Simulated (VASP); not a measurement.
Here is the system:

```
NbO2
1.0
    3.02363     0.00000     0.00000
   -1.51182     2.61855     0.00000
    0.00000     0.00000     4.97177
Nb O
1 2
Direct
  0.00000   0.00000   0.00000
  0.33333   0.66667   0.22094
  0.66667   0.33333   0.77906
```

These are PBEsol GGA, VASP's PBE PAW potentials (set 64) (plane waves; VASP) values and carry that method's errors. Run with 520 eV cut-off, 13×13×7 Γ-centred mesh, tetrahedra with Blöchl corrections, potentials Nb_sv O.

The cores are frozen, which limits the accuracy of field gradients. Without a dispersion term in the relaxation, distances and binding between the weakly bound layers, chains or molecules are unreliable, and so is what depends on them.

Problem. Give the principal components of the electric field gradient (V/Å²) and the asymmetry η at each nucleus.

Solution. 
```csv
atom,Vxx,Vyy,Vzz,η
Nb1,-13.2,-13.2,26.3,0.00
O2,1.3,1.3,-2.6,0.00
O3,1.3,1.3,-2.6,0.00
```

The structure was generated: NbO2 was put into the CdI2 type (P-3m1), which need not be its known phase. It was relaxed first, which changed the volume by +9 %.
